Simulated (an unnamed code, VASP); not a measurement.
# Cu2Te: VASP beside the unnamed code, part 2 of 2

One calculation is typed for both programs; each brings its own data sets. How far apart do they land? The cell is generated by rule, not measured, and may not be a known phase. The cell is taken from a series of runs on this material, whose earlier steps may have relaxed, scaled, displaced or heated it; both programs get it as it stands.

VASP 6.6.1 and the unnamed code.

So far. Step 3 (unnamed code: single point, PBEsol, pair 1): The run ends at a pressure of -0.84 GPa, with forces up to 0.12 eV/Å. Step 5 (VASP: single point, PBEsol, pair 2): The run ends at a pressure of -1.49 GPa, with forces up to 0.22 eV/Å.

The structure was built from a prototype and need not be the compound's stable phase.

### Step 6. The unnamed code: single point, PBEsol, pair 2

Level of this step: the unnamed code beside VASP: Kohn-Sham DFT, plane waves, PBEsol (unnamed code).

The same cell, functional, mesh and smearing now go to the unnamed code, which takes its cutoff from its data sets.

The cell is taken from a series of runs on this material, whose earlier steps may have relaxed, scaled, displaced or heated it; both programs get it as it stands.

The input, input.yaml:

```yaml
crystal:
  lattice:
    - [5.5475960802, 0.0, 0.0]
    - [0.0, 5.5475960802, 0.0]
    - [0.0, 0.0, 5.5475960802]
  atoms:
    - { symbol: Te, position: [0.0, 0.0, 0.0] }
    - { symbol: Te, position: [0.5, 0.5, 0.5] }
    - { symbol: Cu, position: [0.1837688873, 0.2831155564, 0.2831155564] }
    - { symbol: Cu, position: [0.75, 0.7168844436, 0.2168844436] }
    - { symbol: Cu, position: [0.75, 0.2168844436, 0.7168844436] }
    - { symbol: Cu, position: [0.3162311127, 0.7831155564, 0.7831155564] }
kpoints:
  mp_grid: { grid: [4, 4, 4] }
hamiltonian:
  xc: pbesol
scf:
  occupations: { method: gaussian, width: 0.02 }
output:
  forces: true
  stress: true
  eigenvalues: true
```

On the command line:

```
> dft run input.yaml --threads 8 --pin off --max-ram 14336MiB --backend cpu --events-out ev --progress --plain --runs-dir out
```

Numbers of over 12 decimals in the logs are rounded to 6 here.

Output:

```text
[...]
Crystal: 6 atoms, lattice volume = 170.732 Å³
Basis set: ecut = 420 eV, 3287 PW (Γ), exchange–correlation on 80×80×80 points (8 copies of the dense FFT grid, shifted against one another)
Bands: 65, of which v1, the nominal top of the filled ones, is band 54 counted from 1 (53 counted from 0)
Symmetry: 4 space group operations
[...]
k-points: 21 of 64 (time reversal used)
[...]
k-point 0: bands = [... 50 lower, 4.9354, 5.3657, 5.5566, 5.6598, 7.2535, 7.3207, 7.4769, 11.1417, ... 5 higher]
  k-point 1: bands = [... 50 lower, 5.0391, 5.1039, 5.4747, 5.5277, 7.6708, 8.1534, 8.5809, 10.1138, ... 5 higher]
  k-point 2: bands = [... 50 lower, 5.3051, 5.3051, 5.3316, 5.3316, 8.5591, 8.5591, 9.7257, 9.7257, ... 5 higher]
  k-point 20: bands = [... 50 lower, 4.8138, 4.9820, 5.0045, 5.1181, 9.5924, 9.5967, 9.7635, 10.8065, ... 5 higher]
[key lines of the parts left out:]
SCF converged after 10 iterations
Free energy (F): -40155.537150 eV
Fermi energy:    6.456646 eV
P = ⅓ Tr σ = -1.5953 GPa (-15.953 kbar)
```

Elapsed: 2.8 s, on 8 threads of Arm Neoverse V2, shared host; peak memory 0.76 GiB.

The run ends at a pressure of -1.60 GPa, with forces up to 0.22 eV/Å.

### Step 7. Side by side

What differs besides the data sets and the points named for the pairs above, as far as they apply: the data sets hold 108 valence electrons in the unnamed code (on its default PAW (the set named soft_2) files) and 56 in VASP. Total energies have different zeros and are not compared.

Both answers:

| quantity | unnamed code | VASP | difference |
| --- | --- | --- | --- |
| pressure (GPa) | -1.60 | -1.49 | -0.11 |
| gap on the k mesh (eV) | 1.594 | 1.606 | -0.012 |

Forces (eV/Å; atoms numbered as in POSCAR):

| atom | unnamed code x, y, z | VASP x, y, z |
| --- | --- | --- |
| Te1 | 0.221, 0.015, 0.015 | 0.220, 0.015, 0.015 |
| Te2 | -0.221, 0.015, 0.015 | -0.220, 0.015, 0.015 |
| Cu3 | -0.070, 0.021, 0.021 | -0.072, 0.022, 0.022 |
| Cu4 | 0.000, -0.036, -0.036 | 0.000, -0.038, -0.038 |
| Cu5 | 0.000, -0.036, -0.036 | 0.000, -0.038, -0.038 |
| Cu6 | 0.070, 0.021, 0.021 | 0.072, 0.022, 0.022 |

The forces differ by 1.2 meV/Å r.m.s., which is 1.5 % of the r.m.s. force of 0.080 eV/Å (both taken over all components). A gap on the mesh is an upper bound, since the band edges may lie between its points.

### Step 8. VASP: single point, PBEsol, pair 3

A single point takes one fixed geometry, so differences don't come from the geometry; what else differs is listed under the comparison.

The input, INCAR:

```
SYSTEM = Cu2Te
PREC = Accurate
ENCUT = 600
EDIFF = 1E-06
NELM = 120
ISMEAR = 0
SIGMA = 0.02
LREAL = .FALSE.
ALGO = Normal
GGA = PS
NBANDS = 34
LASPH = .TRUE.
LORBIT = 11
LWAVE = .FALSE.
LCHARG = .FALSE.
ISIF = 2
GGA_COMPAT = .FALSE.
EFERMI = MIDGAP
KPAR = 2
```

The input, POSCAR:

```
Cu2Te
1.0
    5.5475960802      0.0000000000      0.0000000000
    0.0000000000      5.5475960802      0.0000000000
    0.0000000000      0.0000000000      5.5475960802
Te Cu
2 4
Direct
    0.0000000000      0.0000000000      0.0000000000
    0.5000000000      0.5000000000      0.5000000000
    0.1616918497      0.2941540752      0.2941540752
    0.7500000000      0.7058459248      0.2058459248
    0.7500000000      0.2058459248      0.7058459248
    0.3383081503      0.7941540752      0.7941540752
```

The input, KPOINTS:

```
Automatic mesh
0
Gamma
4 4 4
0 0 0
```

The projector-augmented-wave data sets are Te and Cu (PBE family, release 64).

On the command line:

```
> mpirun -np 2 vasp_std
```

Output:

```text
[... set-up lines as in an earlier step ...]
 entering main loop
       N       E                     dE             d eps       ncg     rms          rms(c)
DAV:   1     0.443652770723E+03    0.44365E+03   -0.24873E+04  1428   0.207E+03
DAV:   2     0.188356242044E+02   -0.42482E+03   -0.41535E+03  1428   0.396E+02
DAV:   3    -0.218113326039E+02   -0.40647E+02   -0.39485E+02  1916   0.164E+02
DAV:   4    -0.238590439950E+02   -0.20477E+01   -0.20312E+01  2190   0.386E+01
[...]
DAV:  16    -0.218576893595E+02    0.77467E-05   -0.35521E-05  2284   0.247E-01    0.886E-03
DAV:  17    -0.218576908271E+02   -0.14676E-05   -0.23049E-05  2166   0.679E-02    0.571E-03
DAV:  18    -0.218576905763E+02    0.25079E-06   -0.29210E-06  1174   0.604E-02
   1 F= -.21857691E+02 E0= -.21857691E+02  d E =0.000000E+00
```

Parts of OUTCAR (step 8):

```text
  Total       -3.1908090     -2.4590363     -2.4590363      0.0000000     -0.7349671      0.0000000
  in kB      -29.9431093    -23.0760267    -23.0760267      0.0000000     -6.8970601      0.0000000
  external PRESSURE =     -25.3650543 kB  Pullay stress =       0.0000000 kB

 POSITION                                       TOTAL-FORCE (eV/Angst)
 -----------------------------------------------------------------------------------
      0.00000      0.00000      0.00000         0.339071      0.028816      0.028816
      2.77380      2.77380      2.77380        -0.339071      0.028816      0.028816
      0.89700      1.63185      1.63185        -0.070799      0.004096      0.004096
      4.16070      3.91575      1.14195         0.000000     -0.032912     -0.032912
      4.16070      1.14195      3.91575         0.000000     -0.032912     -0.032912
      1.87680      4.40565      4.40565         0.070799      0.004096      0.004096
 -----------------------------------------------------------------------------------
    total drift:                                0.000000      0.000541      0.000541

  FREE ENERGIE OF THE ION-ELECTRON SYSTEM (eV)
  ---------------------------------------------------
  free  energy   TOTEN  =       -21.8576905763 eV

  energy  without entropy=      -21.8576905763  energy(sigma->0) =      -21.85769058

[... 2 parts as in an earlier step ...]

[... 1 further part left out ...]
[key lines of the parts left out:]
E-fermi :   2.7939
```

The run ends at a pressure of -2.54 GPa, with forces up to 0.34 eV/Å.

### Step 9. The unnamed code: single point, PBEsol, pair 3

The same cell, functional, mesh and smearing now go to the unnamed code, which takes its cutoff from its data sets.

The cell is taken from a series of runs on this material, whose earlier steps may have relaxed, scaled, displaced or heated it; both programs get it as it stands.

input.yaml, the sections that differ from step 6:

```yaml
crystal:
  lattice:
    - [5.5475960802, 0.0, 0.0]
    - [0.0, 5.5475960802, 0.0]
    - [0.0, 0.0, 5.5475960802]
  atoms:
    - { symbol: Te, position: [0.0, 0.0, 0.0] }
    - { symbol: Te, position: [0.5, 0.5, 0.5] }
    - { symbol: Cu, position: [0.1616918497, 0.2941540752, 0.2941540752] }
    - { symbol: Cu, position: [0.75, 0.7058459248, 0.2058459248] }
    - { symbol: Cu, position: [0.75, 0.2058459248, 0.7058459248] }
    - { symbol: Cu, position: [0.3383081503, 0.7941540752, 0.7941540752] }
# kpoints, hamiltonian, scf, output: as in step 6
```

On the command line:

```
> dft run input.yaml --threads 8 --pin off --max-ram 14336MiB --backend cpu --events-out ev --progress --plain --runs-dir out
```

Output:

```text
[...]
Crystal: 6 atoms, lattice volume = 170.732 Å³
Basis set: ecut = 420 eV, 3287 PW (Γ), exchange–correlation on 80×80×80 points (8 copies of the dense FFT grid, shifted against one another)
Bands: 65, of which v1, the nominal top of the filled ones, is band 54 counted from 1 (53 counted from 0)
Symmetry: 4 space group operations
[...]
k-points: 21 of 64 (time reversal used)
[...]
k-point 0: bands = [... 50 lower, 5.0335, 5.3215, 5.6296, 5.8109, 7.0643, 7.2103, 7.4786, 11.0402, ... 5 higher]
  k-point 1: bands = [... 50 lower, 5.0884, 5.1214, 5.5318, 5.5986, 7.5366, 7.9805, 8.5282, 9.9896, ... 5 higher]
  k-point 2: bands = [... 50 lower, 5.3100, 5.3100, 5.3486, 5.3486, 8.3573, 8.3573, 9.5946, 9.5946, ... 5 higher]
  k-point 20: bands = [... 50 lower, 4.8138, 4.8982, 4.9529, 5.1295, 9.5940, 9.6167, 9.8649, 10.6673, ... 5 higher]
[key lines of the parts left out:]
SCF converged after 10 iterations
Free energy (F): -40155.566006 eV
Fermi energy:    6.437597 eV
P = ⅓ Tr σ = -2.6584 GPa (-26.584 kbar)
```

Wall time 2.9 s (8 threads of Arm Neoverse V2, shared host); peak memory 0.76 GiB.

The run ends at a pressure of -2.66 GPa, with forces up to 0.34 eV/Å.

### Step 10. Differences

What differs besides the data sets and the points named for the pairs above, as far as they apply: the data sets hold 108 valence electrons in the unnamed code (on its default PAW (the set named soft_2) files) and 56 in VASP. Total energies have different zeros and are not compared.

The two programs side by side:

| quantity | unnamed code | VASP | difference |
| --- | --- | --- | --- |
| pressure (GPa) | -2.66 | -2.54 | -0.12 |
| gap on the k mesh (eV) | 1.253 | 1.264 | -0.011 |

Forces (eV/Å; atoms numbered as in POSCAR):

| atom | unnamed code x, y, z | VASP x, y, z |
| --- | --- | --- |
| Te1 | 0.339, 0.028, 0.028 | 0.339, 0.029, 0.029 |
| Te2 | -0.339, 0.028, 0.028 | -0.339, 0.029, 0.029 |
| Cu3 | -0.068, 0.003, 0.003 | -0.071, 0.004, 0.004 |
| Cu4 | 0.000, -0.031, -0.031 | 0.000, -0.033, -0.033 |
| Cu5 | 0.000, -0.031, -0.031 | 0.000, -0.033, -0.033 |
| Cu6 | 0.068, 0.003, 0.003 | 0.071, 0.004, 0.004 |

The forces differ by 1.5 meV/Å r.m.s., which is 1.3 % of the r.m.s. force of 0.117 eV/Å (both taken over all components). A gap on the mesh is an upper bound, since the band edges may lie between its points.

### Step 11. Results

```
r.m.s. force difference (single point, PBEsol, pair 1) : 1.1 meV/Å
r.m.s. force difference (single point, PBEsol, pair 2) : 1.2 meV/Å
r.m.s. force difference (single point, PBEsol, pair 3) : 1.5 meV/Å
```

The r.m.s. force difference is 1.5 meV/Å (single point, PBEsol, pair 3), within the 12 meV/Å picked in this series as the mark of a large difference. The data sets hold unlike numbers of valence electrons (108 in the unnamed code and 56 in VASP), so part of the differences may come from the potentials. 5 further pairs of this series are not shown here. How closely two codes agree says nothing of how well the functional describes the real material.

[Lines on the potential files, build, host, timing and source positions are cut from VASP's logs without a mark.]

[Logs are printed without paths, hosts, clocks, repeated set-up lines and the standing remarks that a program may print on its own settings, such as how far it seeks lower states.]

[Hosts, paths, dates, database ids (printed as entryN), source tags and the programs' standing remarks are cut or masked in the printed files.]

[VASP runs that did not converge can be left out without a line of their own.]
